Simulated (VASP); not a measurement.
Cost and result of VASP (PAW) for the bulk modulus of BaSnO₃ (cubic perovskite). Static lattice, third-order Birch-Murnaghan fit over five volumes. The cost counts the five points of the equation of state, each on the mesh and cut-off of its row, so the ratios hold those differences too. With PBE it took about 60 core-seconds. Times come from single runs on busy shared machines, so they are rough: good to a factor of about 2.

| level | k-mesh | cut-off (eV) | bulk modulus (GPa) | cost over PBE |
|---|---|---|---|---|
| PBE | 5×5×5 | 520 | 129 | reference |
| LDA | 6×6×6 | 520 | 164 | within a factor of 2 |
| PBEsol | 6×6×6 | 520 | 149 | within a factor of 2 |
| r2SCAN | 6×6×6 | 520 | 156 | about 6 times |
| SCAN | 6×6×6 | 520 | (withheld) | (withheld) |

Q: Complete the blanks.

A: 
- SCAN, bulk modulus (GPa): 157
- SCAN, cost over PBE: about 7 times

Left out are levels that failed, ran on another kind of processor or have no fit band path; at most nine are shown.

The compound is BaSnO3 in the cubic perovskite structure.
